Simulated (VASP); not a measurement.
Si (a cell with a defect): single point with LDA

The system is Si (a cell with a defect).

```
CELL_PARAMETERS angstrom
0.00000 5.43000 5.43000
5.43000 0.00000 5.43000
5.43000 5.43000 0.00000
ATOMIC_POSITIONS crystal
Si 0.99881 0.00979 0.99246
Si 0.11488 0.12630 0.13252
Si 0.97665 0.00948 0.50442
Si 0.11576 0.14776 0.62059
Si 0.99881 0.49894 0.99247
Si 0.14014 0.64027 0.07932
Si 0.01499 0.51514 0.45477
Si 0.11576 0.61591 0.62060
Si 0.48430 0.98444 0.04683
Si 0.62617 0.12630 0.13252
Si 0.50933 0.00948 0.50443
Si 0.60951 0.10966 0.67119
Si 0.50965 0.49894 0.99247
Si 0.62617 0.61502 0.13251
Si 0.50933 0.47680 0.50442
Si 0.64760 0.61591 0.62060
Si 0.31288 0.81303 0.56108
```

```json
{"Program": "VASP 6.6.1", "Task": "single point", "Functional": "LDA", "Potentials or basis": "VASP PAW LDA potentials, release 64 (Si)", "Cutoff": "400 eV", "k mesh": "2 × 2 × 2", "Occupations": "fermi-dirac, width 0.02 eV", "Spin": "no spin polarisation"}
```

| Quantity | Value |
| --- | --- |
| Pressure | 1.4 GPa |
| Largest force | 0.021 eV/Å |
| Band gap on the k mesh | zero (band 34 reaches 6.68 eV, above the bottom of band 35 at 6.63 eV) |

Forces in eV/Å, atoms in the order of the input:
```
Si   0.007  0.001 -0.001
Si   0.000 -0.008  0.001
Si  -0.005 -0.007  0.005
Si   0.007  0.005 -0.005
Si   0.000  0.000 -0.007
Si  -0.011 -0.012  0.012
Si  -0.001 -0.001  0.001
Si   0.005  0.005 -0.007
Si   0.012  0.012 -0.012
Si   0.000 -0.001  0.008
Si  -0.005 -0.005  0.007
Si   0.002  0.002 -0.002
Si   0.000  0.007  0.000
Si  -0.008  0.000  0.000
Si  -0.007 -0.005  0.005
Si   0.005  0.007 -0.005
Si   0.000  0.000  0.000
```

Stress tensor (GPa, compression positive):
```
 1.41 -0.46  0.46
-0.46  1.41  0.46
 0.46  0.46  1.41
```

Levels at points of the mesh, in eV from the Fermi level:
```csv
k point,band 31,band 32,band 33,band 34,band 35,band 36,band 37,band 38
"(0.00, 0.00, 0.00)",-1.40,-0.61,-0.61,-0.44,0.00,0.00,0.24,0.24
"(0.50, 0.00, 0.00)",-1.30,-1.29,-0.83,-0.29,0.30,0.64,0.95,1.09
"(0.00, 0.50, 0.00)",-1.30,-1.29,-0.83,-0.29,0.30,0.64,0.95,1.09
"(0.00, 0.00, 0.50)",-1.38,-1.19,-1.19,0.05,0.49,0.49,1.18,1.18
"(0.50, 0.50, 0.00)",-1.81,-1.65,-0.37,-0.25,0.58,1.40,1.51,1.64
"(0.00, 0.50, 0.50)",-1.81,-1.65,-0.37,-0.25,0.58,1.40,1.51,1.64
```

It took 40 s on 1 thread of Intel(R) Xeon(R) 6975P-C (Granite Rapids), on a shared host, peak memory 0.26 GiB.

Caveat: the k points lie up to 0.50 Å⁻¹ apart.
